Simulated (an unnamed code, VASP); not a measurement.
## Cross-check of Re (Re strained to the junction's net) between VASP and the unnamed code

Wanted: the spread between two codes on one cell, functional and k mesh. The structure shown is the end of the unnamed-code relaxation below.

Method: plane waves, with VASP 6.6.1 beside it; PBE, in the unnamed code.

## 1. Set-up

The structure is hexagonal, space group P6_3/mmc (No. 194). The conventional cell has a = 2.720 Å, b = 2.720 Å, c = 4.539 Å, α = 90.00°, β = 90.00°, γ = 120.00°. Re has 12 Re at 2.72 to 2.76 Å nearest.

## 2. The unnamed code: relaxation, PBE

The unnamed code runs on its default PAW (the set named soft_2) files.

This run makes the geometry at which the two programs are then compared.

input.yaml

```yaml
crystal:
  lattice:
    - [2.72, 0.0, 0.0]
    - [-1.36, 2.3555890983, 0.0]
    - [0.0, 0.0, 4.5366064982]
  atoms:
    - { symbol: Re, position: [0.0, 0.0, 0.0] }
    - { symbol: Re, position: [0.3333333333, 0.6666666667, 0.5] }
kpoints:
  mp_grid: { grid: [18, 18, 7] }
scf:
  occupations: { method: fermi_dirac, width: 0.1 }
  max_iter: 150
hamiltonian:
  xc: pbe
relax:
  f_tol: 0.01
  max_steps: 40
  cell: { fix: [a, b, angles] }
```

On the command line:

```bash
> dft run input.yaml --threads 4 --pin off --max-ram 16384MiB --backend cpu --events-out ev --progress --plain --runs-dir out
```

Numbers of over 12 decimals in the logs are rounded to 6 here.

The log of the run:

```text
Engine: dft, aarch64-unknown-linux-gnu
Pseudopotentials: kind: paw
Pseudopotential: Re, paw, valence charge 15, recommended cutoff 420 eV (normal), Re.paw
Functional definition: PBE
  parameter kappa = 0.804
  parameter beta = 0.066725
  exchange = pbe_x(kappa = kappa, mu = beta*pi^2/3)
  correlation = pbe_c(beta = beta)
Crystal: 2 atoms, lattice volume = 29.067 Å³
Basis set: ecut = 420 eV, 573 PW (Γ), exchange–correlation on 40×40×64 points (8 copies of the dense FFT grid, shifted against one another)
Bands: 19, of which v1, the nominal top of the filled ones, is band 15 counted from 1 (14 counted from 0)
Symmetry: 24 space group operations
Space group: P63/mmc (ITA 194), of the structure as read, at distance tolerance 3.1e-5 Å
k-points: 148 of 2268
Non-local potential: Re, projectors of the file, l = 0: 3, l = 1: 2, l = 2: 2, l = 3: 1
PAW form: soft (Blöchl's): semilocal exchange-correlation on the pseudo side does not see the compensation charge
PAW one-centre angular grid: Re, 590 points (default); XC on 64 Gauss nodes
Initial density: superposition of atomic densities (neutral atoms: chi_scale 0, normalization atom), corrected by the library's trained network
Initial wavefunctions: pseudopotential atomic-orbital guess
Functional: x = pbe(κ = 0.804, μ = 0.219515), c = pbe(β = 0.066725)
SCF iter   1: F=—  HF=-21736.116436 eV  |F-HF|=—  |Δ(HF+E_count)|=         —  Δρ=7.64e-3  dr2=5.34e-3  ethr=1.77e-3  ⟨swp⟩=5.2  Hψ=12574  notcnv=0
preconditioner: auto → none  [metal: Δε(μ)=0.003 eV  Ē_g=6.212 eV  σ=0.100 eV  W_gap=0.01  n_scr=8 (ndim 8)  ℏωp=25.8 eV  f_vac=0.000  D(μ)=1.51/eV (n_scr^D=22)  sad-step TF]
SCF iter   2: F=—  HF=-21736.118861 eV  |F-HF|=—  |Δ(HF+E_count)|=   2.43e-3  Δρ=4.57e-3  dr2=2.02e-3  ethr=1.78e-5  ⟨swp⟩=1.5  Hψ=4255  notcnv=0
SCF iter   3: F=—  HF=-21736.119961 eV  |F-HF|=—  |Δ(HF+E_count)|=   1.10e-3  Δρ=2.36e-4  dr2=4.69e-6  ethr=6.73e-6  ⟨swp⟩=2.4  Hψ=3815  notcnv=0
SCF iter   4: F=—  HF=-21736.119987 eV  |F-HF|=—  |Δ(HF+E_count)|=   2.62e-5  Δρ=5.74e-5  dr2=6.22e-7  ethr=1.56e-8  ⟨swp⟩=2.0  Hψ=4728  notcnv=0
iter 5 did not close the SCF: its close was put off for the readings that it lacked (scf_convergence_deferred on its scf_iter line)
SCF iter   5: F=-21736.119987 eV  HF=-21736.119987 eV  |F-HF|=6.91e-11  |Δ(HF+E_count)|=   2.31e-7  Δρ=1.01e-5  dr2=1.15e-8  ethr=2.07e-9  ⟨swp⟩=2.0  Hψ=4709  notcnv=0
SCF iter   6: F=-21736.119987 eV  HF=-21736.119987 eV  |F-HF|=1.56e-10  |Δ(HF+E_count)|=   1.26e-9  Δρ=2.61e-6  dr2=5.33e-10  ethr=3.82e-11  ⟨swp⟩=2.0  Hψ=8724  notcnv=0
SCF 1 converged in 6 iterations: F = -21736.119987 eV  dr2 = 5.33e-10
  greatest PAW one-centre occupation: 1.000 electrons in one spin orbital (limit 2), on the Re atom at site 1 (counted from 0), in its partial waves of l = 0
relax step   1: F+E_penalty+E_count = -21736.11998661 eV  Δ(F+E_penalty+E_count) = +0.000e0 eV  max|allowed force component| = 7.401e-17 eV/Å  Δτ_max = 0.0000 Å  P = +11.512 GPa  Ω = 29.067 Å³  fix = [a, b, alpha, beta, gamma]  reactions: a +17.086, b +17.086 GPa  (6 SCF iters, dr2 threshold 1.00e-7 eV, accepted)
[...]
relax step   2: F+E_penalty+E_count = -21736.11989739 eV  Δ(F+E_penalty+E_count) = +8.922e-5 eV  max|allowed force component| = 9.252e-17 eV/Å  Δτ_max = 0.0000 Å  P = +10.935 GPa  Ω = 29.110 Å³  energy of the carried Pulay correction = -4.802e-5 eV  fix = [a, b, alpha, beta, gamma]  (6 SCF iters, dr2 threshold 2.00e-7 eV, rejected (line search))
[...]
relax step   3: F+E_penalty+E_count = -21736.11998708 eV  Δ(F+E_penalty+E_count) = -4.685e-7 eV  max|allowed force component| = 9.714e-17 eV/Å  Δτ_max = 0.0000 Å  P = +11.307 GPa  Ω = 29.082 Å³  energy of the carried Pulay correction = -1.701e-5 eV  fix = [a, b, alpha, beta, gamma]  reactions: a +16.962, b +16.962 GPa  (6 SCF iters, accepted)
[...]
relax step   4: F+E_penalty+E_count = -21736.12000431 eV  Δ(F+E_penalty+E_count) = -1.722e-5 eV  max|allowed force component| = 9.714e-17 eV/Å  Δτ_max = 0.0000 Å  P = +11.307 GPa  Ω = 29.082 Å³  fix = [a, b, alpha, beta, gamma]  reactions: a +16.962, b +16.962 GPa  stress off target by 1.17e-3 GPa on what of the cell is left free  SCF on the basis re-selected at this cell (its energy is not comparable with the rows above)  (7 SCF iters)
basis re-selected at this cell: Δ(F+E_penalty+E_count) = -1.722e-5 eV, ΔP = +0.000 GPa vs the last step (what re-selecting the basis moved, of the pressure what is left beyond the Pulay correction that the steps carried, after the strain that the cell walked since its last selection, with what the two solves' SCF thresholds leave and, on support functions, any second-order correction that the steps lacked; it is no m [...]
SCF converged after 7 iterations
Free energy (F): -21736.120004 eV
Harris-Foulkes:  -21736.120004 eV  (|F-HF|=7.28e-12)
Internal energy: -21736.069452 eV  (E = F + TS)
E sigma→0 (E₀):  -21736.094728 eV
Entropy (-TS):   -0.050552 eV (-25.276 meV/atom)
Fermi energy:    24.378296 eV
--- Per-component energies (eV) ---
  E_band       = -133.509453
  E_kinetic    = 1084.830630
  E_local      = -1495.597830  (includes V_loc(G=0)·N_el)
  E_nonlocal   = 96.689863
  E_hartree    = 538.561070
  E_xc         = -808.974518
  E_vxc        = -609.481250  (∫ρ·V_xc dr)
  E_paw        = -17318.051776  (= ΣΔE_a)
  E_vpaw       = -287.072854  (= ΣTr[D̂ρ^β])
  E_aug_tail   = -0.000153  (compensation charges beyond the density's cutoff)
  E_ewald      = -3833.526738
  E_smearing   = -0.050552  (= −TS)
  E_closure    = 0.000000  (closes the sum)
  Σ components = -21736.120004   (vs F -21736.120004, Δ=0.00e0)
--- Forces (eV/Å), atoms counted from 1 ---
  atom   1  Re     0.00000000     0.00000000    -0.00000000
  atom   2  Re    -0.00000000    -0.00000000     0.00000000
  max |Σ_I F_I| component: 1.85e-17 eV/Å
--- Stress (GPa, compression-positive) ---
       16.961751       0.000000       0.000000
        0.000000      16.961751       0.000000
        0.000000       0.000000      -0.001167
  P = ⅓ Tr σ = 11.3074 GPa (113.074 kbar)
--- Relaxed structure (3 steps of the walk, 2 accepted, 1 SCFs on fresh bases) ---
  F+E_penalty+E_count = -21736.12000431 eV   max|allowed force component| = 9.714e-17 eV/Å   (the final SCF, on the basis selected at the relaxed cell)
  cell:  # Å, volume = 29.0824 Å³
    - [2.720000, 0, 0]
    - [-1.360000, 2.355589, 0]
    - [0, 0, 4.539010]
  atoms:
    - { symbol: Re, position: [9.25185853962003e-18, -5.08852219630634e-17, 0] }
    - { symbol: Re, position: [0.333333, 0.666667, 0.5] }
```

Elapsed: 5.1 s, on 4 threads of Arm Neoverse V1, shared host; peak memory 0.37 GiB.

The column dr2 measures how far the density is from self-consistency, as an energy; F and HF (Harris–Foulkes) agree once it is small.

## 3. VASP: single point, PBE

The same cell, functional, mesh and smearing now go to VASP, with its own data sets.

Lines of VASP's logs that name or quote its potential files are left out.

INCAR

```
SYSTEM = Re
PREC = Accurate
ENCUT = 600
EDIFF = 1E-06
NELM = 120
ISMEAR = -1
SIGMA = 0.1
LREAL = .FALSE.
ALGO = Normal
GGA = PE
NBANDS = 13
LASPH = .TRUE.
LORBIT = 11
LWAVE = .FALSE.
LCHARG = .FALSE.
ISIF = 2
GGA_COMPAT = .FALSE.
```

POSCAR

```
Re
1.0
    2.7200000000      0.0000000000      0.0000000000
   -1.3600000000      2.3555890983      0.0000000000
    0.0000000000      0.0000000000      4.5390095570
Re
2
Direct
    0.0000000000      0.0000000000      0.0000000000
    0.3333333333      0.6666666667      0.5000000000
```

KPOINTS

```
Automatic mesh
0
Gamma
18 18 7
0 0 0
```

PAW data sets: Re (PBE family, release 64).

On the command line:

```bash
> mpirun -np 1 vasp_std
```

The log of the run:

```text
[banner, memory and clock lines left out]
running    1 mpi-ranks, on    1 nodes
 distrk:  each k-point on    1 cores,    1 groups
 distr:  one band on    1 cores,    1 groups

 POSCAR found type information on POSCAR Re
 POSCAR found :  1 types and       2 ions
 LDA part: xc-table for (Slater+PW92), standard interpolation
 POSCAR, INCAR and KPOINTS ok, starting setup
 FFT: planning ... GRIDC
 FFT: planning ... GRID_SOFT
 FFT: planning ... GRID
 WAVECAR not read
 entering main loop
       N       E                     dE             d eps       ncg     rms          rms(c)
DAV:   1     0.342234956360E+02    0.34223E+02   -0.74138E+03  7386   0.144E+03
DAV:   2    -0.236591916250E+02   -0.57883E+02   -0.49957E+02  6449   0.333E+02
DAV:   3    -0.261628576876E+02   -0.25037E+01   -0.22801E+01  6716   0.866E+01
DAV:   4    -0.261992438886E+02   -0.36386E-01   -0.35703E-01  6109   0.600E+00
DAV:   5    -0.261997522815E+02   -0.50839E-03   -0.50805E-03  6547   0.103E+00    0.437E+01
DAV:   6    -0.251878967473E+02    0.10119E+01   -0.80781E-01  6608   0.265E+01    0.182E+01
DAV:   7    -0.248344682571E+02    0.35343E+00   -0.59587E-01  6753   0.219E+01    0.595E-01
DAV:   8    -0.248224228961E+02    0.12045E-01   -0.84602E-03  6840   0.982E-01    0.175E-01
DAV:   9    -0.248215885458E+02    0.83435E-03   -0.52305E-04  7224   0.281E-01    0.378E-02
DAV:  10    -0.248216061113E+02   -0.17566E-04   -0.40894E-05  6120   0.489E-02    0.119E-02
DAV:  11    -0.248216077329E+02   -0.16216E-05   -0.23945E-07  3674   0.231E-02    0.308E-03
DAV:  12    -0.248216071636E+02    0.56930E-06   -0.20743E-07  3418   0.123E-02
   1 F= -.24821607E+02 E0= -.24796456E+02  d E =-.503029E-01
```

Parts of OUTCAR (step 3):

```text
ion  position               nearest neighbor table
   1  0.000  0.000  0.000-   2 2.76   2 2.76   2 2.76   2 2.76   2 2.76   2 2.76
   2  0.333  0.667  0.500-   1 2.76   1 2.76   1 2.76   1 2.76   1 2.76   1 2.76

  LATTYP: Found a hexagonal cell.
 ALAT       =     2.7200000000
 C/A-ratio  =     1.6687535136

 Subroutine GETGRP returns: Found 24 space group operations
 (whereof 12 operations were pure point group operations)

The static configuration has the point symmetry D_3h.
 The point group associated with its full space group is D_6h.

 Found    148 irreducible k-points:

   k-points           NKPTS =    148   k-points in BZ     NKDIM =    148   number of bands    NBANDS=     13

   dimension x,y,z NGX =    24 NGY =   24 NGZ =   36
   dimension x,y,z NGXF=    48 NGYF=   48 NGZF=   72

   ENCUT  =  600.0 eV  44.10 Ry    6.64 a.u.   5.43  5.43  9.07*2*pi/ulx,y,z

   NELECT =      14.0000    total number of electrons

 k-points in reciprocal lattice and weights: Automatic mesh
   0.00000000  0.00000000  0.00000000       0.000
   0.05555556  0.00000000  0.00000000       0.003
   0.11111111  0.00000000  0.00000000       0.003
   0.16666667  0.00000000  0.00000000       0.003
   0.22222222  0.00000000  0.00000000       0.003
   0.27777778  0.00000000  0.00000000       0.003
   0.33333333  0.00000000  0.00000000       0.003
   0.38888889  0.00000000  0.00000000       0.003
   0.44444444  0.00000000  0.00000000       0.003
[...]
0.33333333  0.27777778  0.42857143       0.011
   0.33333333  0.33333333  0.42857143       0.002

 average (electrostatic) potential at core
       1 -38.9607       2 -38.9607

 E-fermi :   8.0912

 k-point     1 :       0.0000    0.0000    0.0000
  band No.  band energies     occupation
    ...
      3       6.0262      2.00000
      4       6.4834      2.00000
      5       6.4834      2.00000
      6       7.2418      1.99959
      7       7.2418      1.99959
      8       8.3116      0.19869
      9       8.5331      0.02380
     10       8.5331      0.02380
     11      11.4756      0.00000
     12      11.4756      0.00000
    ...

 k-point     2 :       0.0556    0.0000    0.0000
  band No.  band energies     occupation
    ...
      4       6.5623      2.00000
      5       6.6057      2.00000
      6       7.1407      1.99985
      7       7.3588      1.99868
      8       7.8630      1.81462
      9       8.4204      0.07168
     10       8.4296      0.06556
     11      11.5382      0.00000
     12      12.0178      0.00000
     13      17.8095      0.00000

 k-point     3 :       0.1111    0.0000    0.0000
  band No.  band energies     occupation
    ...
      6       6.9686      1.99997
      7       6.9715      1.99997
      8       7.7046      1.95896
      9       8.1588      0.67415
     10       8.1828      0.57161
     11      11.6909      0.00000
     12      13.1597      0.00000
     13      17.7446      0.00000

  Total        3.0330248      3.0330248     -0.0372173     -0.0000000     -0.0000000      0.0000000
  in kB      167.0925199    167.0925199     -2.0503381     -0.0000000     -0.0000000      0.0000000
  external PRESSURE =     110.7115673 kB  Pullay stress =       0.0000000 kB

  energy-cutoff  :      600.00
  volume of cell :       29.08
      direct lattice vectors                 reciprocal lattice vectors
     2.720000000  0.000000000  0.000000000     0.367647059  0.212261128  0.000000000
    -1.360000000  2.355589098  0.000000000     0.000000000  0.424522257  0.000000000
     0.000000000  0.000000000  4.539009557     0.000000000  0.000000000  0.220312380

 POSITION                                       TOTAL-FORCE (eV/Angst)
 -----------------------------------------------------------------------------------
      0.00000      0.00000      0.00000        -0.000000     -0.000000      0.000000
     -0.00000      1.57039      2.26950         0.000000      0.000000      0.000000
 -----------------------------------------------------------------------------------
    total drift:                                0.000000     -0.000000     -0.000000

  FREE ENERGIE OF THE ION-ELECTRON SYSTEM (eV)
  ---------------------------------------------------
  free  energy   TOTEN  =       -24.8216071636 eV

  energy  without entropy=      -24.7713042308  energy(sigma->0) =      -24.79645570

 total charge
# of ion       s       p       d       tot
------------------------------------------
    1        0.633   0.692   4.870   6.195
    2        0.633   0.692   4.870   6.195
--------------------------------------------------
tot          1.267   1.384   9.740  12.390

[... 3 further parts left out ...]
```

The data set Re keeps the semicore shell frozen, which is cheaper and a little less accurate.

## 4. Side by side

Known differences besides the potentials themselves: the data sets hold 30 valence electrons in the unnamed code (on its default PAW (the set named soft_2) files) and 14 in VASP; the cutoff is 420 eV in the unnamed code and 600 eV in VASP; the unnamed code's pressure holds a Pulay correction, VASP's none. Total energies have different zeros and are not compared.

The two programs side by side:

| quantity | unnamed code | VASP | difference |
| --- | --- | --- | --- |
| pressure (GPa) | 11.31 | 11.07 | +0.24 |

## 5. What came out

```json
{
 "difference in pressure (single point, PBE)": "0.24 GPa"
}
```

What this shows: The difference in pressure is 0.24 GPa (single point, PBE), within the 1 GPa picked in this series as the mark of a large difference. The data sets hold unlike numbers of valence electrons (30 in the unnamed code and 14 in VASP), so part of the differences may come from the potentials. Such differences can come from data sets, numerical settings and the points named under the comparisons, not from the functional's error against experiment.

[Lines on the potential files, build, host, timing and source positions are cut from VASP's logs without a mark.]

[Logs are printed without paths, hosts, clocks, repeated set-up lines and the standing remarks that a program may print on its own settings, such as how far it seeks lower states.]

[Hosts, paths, dates, database ids (printed as entryN), source tags and the programs' standing remarks are cut or masked in the printed files.]

[VASP runs that did not converge can be left out without a line of their own.]
